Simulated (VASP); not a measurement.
OSZICAR of a VASP run on B31N32:

File OSZICAR:
```
       N       E                     dE             d eps       ncg     rms          rms(c)
DAV:   1    -0.525446994917E+03   -0.52545E+03   -0.33607E-03   872   0.836E-02    0.587E-01
RMM:   2    -0.525451666012E+03   -0.46711E-02   -0.29629E-02   713   0.281E-01    0.201E+00
RMM:   3    -0.525445639030E+03    0.60270E-02   -0.12500E-02   644   0.227E-01    0.605E-01
RMM:   4    -0.525445727840E+03   -0.88811E-04   -0.21646E-03   688   0.897E-02    0.120E-01
RMM:   5    -0.525446143301E+03   -0.41546E-03   -0.46410E-04   714   0.492E-02    0.869E-02
RMM:   6    -0.525446178119E+03   -0.34818E-04   -0.75038E-05   717   0.249E-02    0.213E-02
RMM:   7    -0.525446179542E+03   -0.14225E-05   -0.17100E-05   681   0.795E-03    0.141E-02
RMM:   8    -0.525446180272E+03   -0.73087E-06   -0.36856E-06   554   0.354E-03
   1 F= -.52544618E+03 E0= -.52542695E+03  d E =-.384541E-01  mag=     1.0000
```

**Question.** Which electronic solver shows in the log?

**Answer.** It is blocked Davidson (ALGO = Normal, or the opening steps of other solvers) and then RMM-DIIS (ALGO = Fast or VeryFast). The INCAR had ALGO = Fast.

**Question.** How was spin treated?

**Answer.** Collinear spin (ISPIN = 2): the summary line carries one mag value, 1.00 μB in the cell.

**Question.** Can the final energy be trusted as converged?

**Answer.** The run converged. It stopped with EDIFF = 1E-6, NELM = 100 (PBE GGA, plane waves, VASP's PBE PAW potentials (set 64)).  The cell is charged, with a uniform compensating background.  The supercell is sampled at Γ alone, which is coarse: total energies, pressure and levels can be off, energies of defects by several tenths of an eV.

The cell is a supercell with a defect, built from BN (zinc blende): vac_B, charge -2. The total moment is imposed (NUPDOWN = 1). It is the smallest that an odd number of electrons (255) allows, and this run alone doesn't show whether a higher spin lies lower in energy. The entropy term (d E = -0.038 eV) shows that smearing leaves defect levels partly filled: the hole is spread evenly over the four N atoms around the vacancy, so a Jahn–Teller distortion that lowers the energy may be missed.
